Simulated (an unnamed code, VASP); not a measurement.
## Te2Pd in two plane-wave programs

Wanted: the spread between two codes on one cell, functional and k mesh. Of the first pair: The structure shown is the start of the unnamed-code relaxation below; VASP solves that cell, so the two are compared at the walk's first step.

Method: plane waves, with VASP 6.6.1 beside it; PBEsol, in the unnamed code.

### 1. The structure

The cell holds 3 atoms: 1 Pd and 2 Te. Cell: a = 4.018 Å, b = 4.018 Å, c = 30.559 Å, α = 90.0°, β = 90.0°, γ = 120.0°. Vacuum lies along c. The height across the vacuum is the one that the program set for its solve, not the one typed.

### 2. The unnamed code: relaxation, PBEsol

The unnamed code runs on its default PAW (the set named soft_2) files.

The two programs are compared at the cell with which this relaxation starts, whose forces are those of its first step.

input.yaml

```yaml
crystal:
  lattice:
    - [4.018, 0.0, 0.0]
    - [-2.009, 3.4796900724, 0.0]
    - [0.0, 0.0, 19.3796204915]
  atoms:
    - { symbol: Pd, position: [0.0, 0.0, 0.5] }
    - { symbol: Te, position: [0.3333333333, 0.6666666667, 0.5871952186] }
    - { symbol: Te, position: [0.6666666667, 0.3333333333, 0.4128047814] }
  periodic: [true, true, false]
kpoints:
  mp_grid: { grid: [6, 6, 1] }
hamiltonian:
  xc: pbesol
scf:
  occupations: { method: fermi_dirac, width: 0.02 }
relax:
  f_tol: 0.01
  max_steps: 80
  cell: {}
```

On the command line:

```console
$ dft run input.yaml --threads 4 --pin off --max-ram 14745MiB --backend cpu --events-out ev --progress --plain --runs-dir out
```

Numbers of over 12 decimals in the logs are rounded to 6 here.

The program printed:

```text
Warning: crystal.periodic: the lattice vector that does not repeat stood 0.000° off the slab's normal, 19.380 Å along it as the deck builds it. The run solves the slab on a vector along the normal, 30.559 Å long, with every atom where it was (on the deck's vector they left 16.00 Å outside them, and the widest stretch free of ions among them is 1.69 Å). A fractional position that the run reports is one of the run's ce [...]
crystal.periodic: the lattice vector that does not repeat stood 0.000° off the slab's normal, 19.380 Å along it as the deck builds it. The run solves the slab on a vector along the normal, 30.559 Å long, with every atom where it was (on the deck's vector they left 16.00 Å outside them, and the widest stretch free of ions among them is 1.69 Å). A fractional position that the run reports is one of the run's cell, which [...]
Engine: dft, aarch64-unknown-linux-gnu
Pseudopotentials: kind: paw
Pseudopotential: Pd, paw, valence charge 18, recommended cutoff 420 eV (normal), Pd.paw
Pseudopotential: Te, paw, valence charge 16, recommended cutoff 420 eV (normal), Te.paw
Functional definition: PBEsol
  exchange = pbesol_x
  correlation = pbesol_c
Crystal: 3 atoms, lattice volume = 427.261 Å³
Basis set: ecut = 420 eV, 8407 PW (Γ), exchange–correlation on 54×54×432 points (8 copies of the dense FFT grid, shifted against one another)
Bands: 30, of which v1, the nominal top of the filled ones, is band 25 counted from 1 (24 counted from 0)
Symmetry: 12 space group operations
Space group: P-3m1 (ITA 164), of the structure as read, at distance tolerance 7.5e-5 Å
k-points: 7 of 36
Non-local potential: Pd, projectors of the file, l = 0: 2, l = 1: 2, l = 2: 2, l = 3: 1
Non-local potential: Te, projectors of the file, l = 0: 2, l = 1: 2, l = 2: 2, l = 3: 2
PAW form: soft (Blöchl's): semilocal exchange-correlation on the pseudo side does not see the compensation charge
PAW frozen core: Pd, regenerated for the run's functional, and the local potential with it (the file was generated under x = pbe(κ = 0.804, μ = 0.219515), c = pbe(β = 0.066725))
PAW frozen core: Te, regenerated for the run's functional, and the local potential with it (the file was generated under x = pbe(κ = 0.804, μ = 0.219515), c = pbe(β = 0.066725))
PAW one-centre angular grid: Pd, 590 points (default); XC on 64 Gauss nodes
PAW one-centre angular grid: Te, 590 points (default); XC on 64 Gauss nodes
Initial density: superposition of atomic densities (neutral atoms: chi_scale 0, normalization atom), corrected by the library's trained network
Initial wavefunctions: pseudopotential atomic-orbital guess
Functional: x = pbesol(κ = 0.804, μ = 0.123457), c = pbesol(β = 0.046)
SCF iter   1: F=—  HF=-20709.427122 eV  |F-HF|=—  |Δ(HF+E_count)|=         —  Δρ=4.54e-3  dr2=1.18e-1  ethr=1.77e-3  ⟨swp⟩=15.1  Hψ=1479  notcnv=0
[...]
SCF iter   2: F=—  HF=-20710.244636 eV  |F-HF|=—  |Δ(HF+E_count)|=   5.94e-3  Δρ=2.23e-3  dr2=1.38e-2  ethr=7.30e-5  ⟨swp⟩=3.7  Hψ=393  notcnv=0
SCF iter   3: F=—  HF=-20710.245187 eV  |F-HF|=—  |Δ(HF+E_count)|=   5.51e-4  Δρ=1.72e-3  dr2=1.59e-2  ethr=2.75e-5  ⟨swp⟩=3.6  Hψ=407  notcnv=0
SCF iter   4: F=—  HF=-20710.242870 eV  |F-HF|=—  |Δ(HF+E_count)|=   2.32e-3  Δρ=2.54e-4  dr2=2.49e-4  ethr=2.75e-5  ⟨swp⟩=3.0  Hψ=349  notcnv=0  defer=1
SCF iter   5: F=—  HF=-20710.242919 eV  |F-HF|=—  |Δ(HF+E_count)|=   4.94e-5  Δρ=8.29e-5  dr2=2.39e-5  ethr=4.99e-7  ⟨swp⟩=3.7  Hψ=467  notcnv=0  defer=1
SCF iter   6: F=—  HF=-20710.242926 eV  |F-HF|=—  |Δ(HF+E_count)|=   6.89e-6  Δρ=1.51e-5  dr2=1.35e-6  ethr=4.78e-8  ⟨swp⟩=3.1  Hψ=402  notcnv=0  defer=1
SCF iter   7: F=-20710.242927 eV  HF=-20710.242927 eV  |F-HF|=1.09e-9  |Δ(HF+E_count)|=   7.43e-7  Δρ=5.63e-6  dr2=1.25e-7  ethr=6.00e-10  ⟨swp⟩=7.6  Hψ=977  notcnv=0
SCF 3 converged in 7 iterations: F = -20710.242927 eV  dr2 = 1.25e-7
relax step   3: F+E_penalty+E_count = -20710.24292682 eV  Δ(F+E_penalty+E_count) = -1.238e-1 eV  max|allowed force component| = 6.413e-1 eV/Å  Δτ_max = 0.1979 Å  P = +1.878 N/m  Ω = 416.935 Å³  energy of the carried Pulay correction = +3.723e-4 eV  fix = [c, alpha, beta]  reactions: c +0.000 N/m  (7 SCF iters, dr2 threshold 3.00e-7 eV, accepted)
[...]
relax step   4: F+E_penalty+E_count = -20710.28334467 eV  Δ(F+E_penalty+E_count) = -4.042e-2 eV  max|allowed force component| = 1.028e-1 eV/Å  Δτ_max = 0.0769 Å  P = -0.250 N/m  Ω = 417.032 Å³  energy of the carried Pulay correction = +3.688e-4 eV  fix = [c, alpha, beta]  reactions: c -0.000 N/m  (7 SCF iters, dr2 threshold 3.00e-7 eV, accepted)
[...]
relax step   5: F+E_penalty+E_count = -20710.28450583 eV  Δ(F+E_penalty+E_count) = -1.161e-3 eV  max|allowed force component| = 8.842e-4 eV/Å  Δτ_max = 0.0115 Å  P = +0.027 N/m  Ω = 417.099 Å³  energy of the carried Pulay correction = +3.663e-4 eV  fix = [c, alpha, beta]  reactions: c +0.000 N/m  (5 SCF iters, dr2 threshold 3.00e-7 eV, accepted)
[...]
relax step   6: F+E_penalty+E_count = -20710.28407957 eV  Δ(F+E_penalty+E_count) = +4.263e-4 eV  max|allowed force component| = 8.924e-4 eV/Å  Δτ_max = 0.0000 Å  P = +0.030 N/m  Ω = 417.099 Å³  fix = [c, alpha, beta]  reactions: c +0.000 N/m  stress off target by 3.04e-2 N/m on what of the cell is left free  SCF on the basis re-selected at this cell (its energy is not comparable with the rows above)  (7 SCF iters)
basis re-selected at this cell: Δ(F+E_penalty+E_count) = +4.263e-4 eV, ΔP = +0.003 N/m vs the last step (what re-selecting the basis moved, of the pressure what is left beyond the Pulay correction that the steps carried, after the strain that the cell walked since its last selection, with what the two solves' SCF thresholds leave and, on support functions, any second-order correction that the steps lacked; it is no m [...]
SCF converged after 7 iterations
Free energy (F): -20710.284080 eV
Harris-Foulkes:  -20710.284080 eV  (|F-HF|=6.55e-11)
Internal energy: -20710.284079 eV  (E = F + TS)
E sigma→0 (E₀):  -20710.284079 eV
Entropy (-TS):   -0.000001 eV (-0.000 meV/atom)
Fermi energy:    -4.408035 eV
--- Per-component energies (eV) ---
  E_band       = -1556.216512
  E_kinetic    = 875.841900
  E_local      = -108580.753011  (includes V_loc(G=0)·N_el)
  E_nonlocal   = -397.561973
  E_hartree    = 54028.134343
  E_xc         = -414.745187
  E_vxc        = -419.909365  (∫ρ·V_xc dr)
  E_paw        = -12854.197557  (= ΣΔE_a)
  E_vpaw       = -1090.102860  (= ΣTr[D̂ρ^β])
  E_aug_tail   = -0.000189  (compensation charges beyond the density's cutoff)
  E_ewald      = 46631.945441
  E_core_change = 1.052154  (= ΣΔE_core)
  E_smearing   = -0.000001  (= −TS)
  E_closure    = 0.000000  (closes the sum)
  Σ components = -20710.284080   (vs F -20710.284080, Δ=0.00e0)
--- Forces (eV/Å), atoms counted from 1 ---
  atom   1  Pd     0.00000000    -0.00000000     0.00000000
  atom   2  Te    -0.00000000     0.00000000     0.00089242
  atom   3  Te    -0.00000000    -0.00000000    -0.00089242
  max |Σ_I F_I| component: 5.78e-19 eV/Å
--- 2D stress c σ (N/m, compression-positive) ---
        0.030387      -0.000000       0.000000
       -0.000000       0.030387       0.000000
        0.000000       0.000000       0.000000
  P = ½ c Tr σ = 0.0304 N/m
--- Relaxed structure (5 steps of the walk, 5 accepted, 1 SCFs on fresh bases) ---
  F+E_penalty+E_count = -20710.28407957 eV   max|allowed force component| = 8.924e-4 eV/Å   (the final SCF, on the basis selected at the relaxed cell)
  cell:  # Å, volume = 417.0986 Å³
    - [3.969929, 0, 0]
    - [-1.984965, 3.438060, 0]
    - [0, 0, 30.559241]
  atoms:
    - { symbol: Pd, position: [0, 0, 0.317083] }
    - { symbol: Te, position: [0.333333, 0.666667, 0.361617] }
    - { symbol: Te, position: [0.666667, 0.333333, 0.272549] }
```

Elapsed: 11 s, on 4 threads of Arm Neoverse V1, shared host; peak memory 0.73 GiB.

### 3. VASP: single point, PBEsol, start cell, pair 1

The same cell, functional, mesh and smearing now go to VASP, with its own data sets.

Lines of VASP's logs that name or quote its potential files are left out.

INCAR

```
SYSTEM = Te2Pd
PREC = Accurate
ENCUT = 400
EDIFF = 1E-06
NELM = 120
ISMEAR = -1
SIGMA = 0.02
LREAL = .FALSE.
ALGO = Normal
GGA = PS
NBANDS = 17
LASPH = .TRUE.
LORBIT = 11
LWAVE = .FALSE.
LCHARG = .FALSE.
ISIF = 2
LDIPOL = .TRUE.
IDIPOL = 3
DIPOL = 0.5 0.5 0.317
LVHAR = .TRUE.
GGA_COMPAT = .FALSE.
EFERMI = MIDGAP
NELMDL = -8
```

POSCAR

```
Te2Pd
1.0
    4.0180000000      0.0000000000      0.0000000000
   -2.0090000000      3.4796900000      0.0000000000
    0.0000000000      0.0000000000     30.5592410000
Pd Te
1 2
Direct
    0.0000000000      0.0000000000      0.3170828097
    0.3333332854      0.6666665709      0.3723790129
    0.6666667146      0.3333334291      0.2617866065
```

KPOINTS

```
Automatic mesh
0
Gamma
6 6 1
0 0 0
```

PAW data sets: Pd and Te (PBE family, release 64).

On the command line:

```console
$ mpirun -np 1 vasp_std
```

The program printed:

```text
[banner, memory and clock lines left out]
running    1 mpi-ranks, on    1 nodes
 distrk:  each k-point on    1 cores,    1 groups
 distr:  one band on    1 cores,    1 groups

 POSCAR found type information on POSCAR PdTe
 POSCAR found :  2 types and       3 ions
|                                                                             |
|               ----> ADVICE to this user running VASP <----                  |
|                                                                             |
|     You enforced a specific xc type in the INCAR file but a different       |
|     [... a line on the potential file left out ...]
|     I HOPE YOU KNOW WHAT YOU ARE DOING!                                     |
|                                                                             |

 LDA part: xc-table for (Slater+PW92), standard interpolation
 POSCAR, INCAR and KPOINTS ok, starting setup
 FFT: planning ... GRIDC
 FFT: planning ... GRID_SOFT
 FFT: planning ... GRID
 WAVECAR not read
 entering main loop
       N       E                     dE             d eps       ncg     rms          rms(c)
DAV:   1     0.139858878896E+03    0.13986E+03   -0.55519E+03   238   0.710E+02
DAV:   2     0.118285611081E+01   -0.13868E+03   -0.13039E+03   367   0.138E+02
DAV:   3    -0.128624830824E+02   -0.14045E+02   -0.13916E+02   272   0.554E+01
DAV:   4    -0.131859431946E+02   -0.32346E+00   -0.32212E+00   376   0.976E+00
DAV:   5    -0.131893400049E+02   -0.33968E-02   -0.33967E-02   361   0.971E-01
DAV:   6    -0.131893989465E+02   -0.58942E-04   -0.58942E-04   369   0.898E-02
DAV:   7    -0.131894006292E+02   -0.16827E-05   -0.16824E-05   353   0.150E-02
DAV:   8    -0.131894006625E+02   -0.33271E-07   -0.33162E-07   290   0.179E-03    0.798E+00
DAV:   9    -0.130888720983E+02    0.10053E+00   -0.27640E+00   251   0.170E+01    0.589E+00
DAV:  10    -0.128131044713E+02    0.27577E+00   -0.12381E+00   268   0.127E+01    0.272E+00
DAV:  11    -0.127552905602E+02    0.57814E-01   -0.16110E-01   303   0.348E+00    0.730E-01
DAV:  12    -0.127503192503E+02    0.49713E-02   -0.17865E-02   312   0.118E+00    0.329E-01
DAV:  13    -0.127498372828E+02    0.48197E-03   -0.48310E-03   294   0.365E-01    0.125E-01
DAV:  14    -0.127498561754E+02   -0.18893E-04   -0.25363E-04   286   0.116E-01    0.110E-01
[...]
DAV:  18    -0.127500723681E+02   -0.11607E-03   -0.56585E-05   277   0.288E-02    0.734E-03
DAV:  19    -0.127500958463E+02   -0.23478E-04   -0.17063E-06   248   0.664E-03    0.569E-03
DAV:  20    -0.127501680190E+02   -0.72173E-04   -0.52974E-06   244   0.117E-02    0.411E-03
DAV:  21    -0.127501795338E+02   -0.11515E-04   -0.36274E-07   265   0.324E-03    0.244E-03
DAV:  22    -0.127502017798E+02   -0.22246E-04   -0.82553E-07   213   0.274E-03    0.200E-03
DAV:  23    -0.127502038395E+02   -0.20597E-05   -0.80509E-08   248   0.172E-03    0.693E-04
DAV:  24    -0.127502084353E+02   -0.45958E-05   -0.83291E-08   231   0.102E-03    0.942E-04
DAV:  25    -0.127502090960E+02   -0.66064E-06   -0.13873E-08   249   0.441E-04
   1 F= -.12750209E+02 E0= -.12746688E+02  d E =-.704270E-02
```

Hardware: 1 MPI rank of Intel Xeon 6975P-C (Granite Rapids), shared host.

(Continued in part 2 of 2.)

[Lines on the potential files, build, host, timing and source positions are cut from VASP's logs without a mark.]

[Logs are printed without paths, hosts, clocks, repeated set-up lines and the standing remarks that a program may print on its own settings, such as how far it seeks lower states.]

[Hosts, paths, dates, database ids (printed as entryN), source tags and the programs' standing remarks are cut or masked in the printed files.]

[VASP runs that did not converge can be left out without a line of their own.]
